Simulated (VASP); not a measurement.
An input for the unnamed code (written as the equivalent of a VASP run, and not itself run):

Unnamed-code input:
```yaml
crystal:
  lattice:
    - [0.0000000, 1.9690748, 1.9592294]
    - [1.9690748, 0.0000000, 1.9592294]
    - [1.9690748, 1.9690748, 0.0000000]
  atoms:
    - { symbol: Pd, position: [0.0000000, 0.0000000, 0.0000000] }
kpoints:
  mp_grid: { grid: [14, 14, 14] }
hamiltonian:
  xc: pbe
  pseudopotentials: { kind: paw }
scf:
  occupations: { method: methfessel_paxton, width: 0.1 }
  max_iter: 100
output: { forces: true, stress: true, eigenvalues: true }
```

Write the VASP files for the same calculation (PBE).

One answer among several that fit: 
### INCAR
```
! general
SYSTEM  = Pd
PREC    = Accurate
ENCUT   = 480
LREAL   = .False.
LASPH   = .True.

! electronic loop
EDIFF   = 1E-7
NELM    = 100
ALGO    = Normal
LMAXMIX = 4

! smearing
ISMEAR  = 1
SIGMA   = 0.1

! functional
GGA     = PE

! ions
ISIF    = 2

! output
LWAVE   = .False.
LCHARG  = .False.
```

**KPOINTS**
```
Automatic mesh
0
Gamma
14 14 14
0 0 0
```

**POSCAR**
```
Pd
1.9690750
  0.0000000000   0.9999999028   0.9949999033
  0.9999999028   0.0000000000   0.9949999033
  0.9999999028   0.9999999028   0.0000000000
Pd
1
direct
  0.0000000000   0.0000000000   0.0000000000
```

POTCAR, in this order: Pd (PBE.64 set). Program: vasp_std.

The two are equivalent in intent, not identical: each code has its own PAW files, so the cut-off isn't converted (ENCUT is set for VASP's; basis.ecutwfc is left out, and the unnamed code then takes the one that its files recommend); the unnamed code stops its SCF on the density residual and VASP on the energy change (EDIFF).

The compound is Pd in the fcc structure. This cell was strained or had an atom moved on purpose.
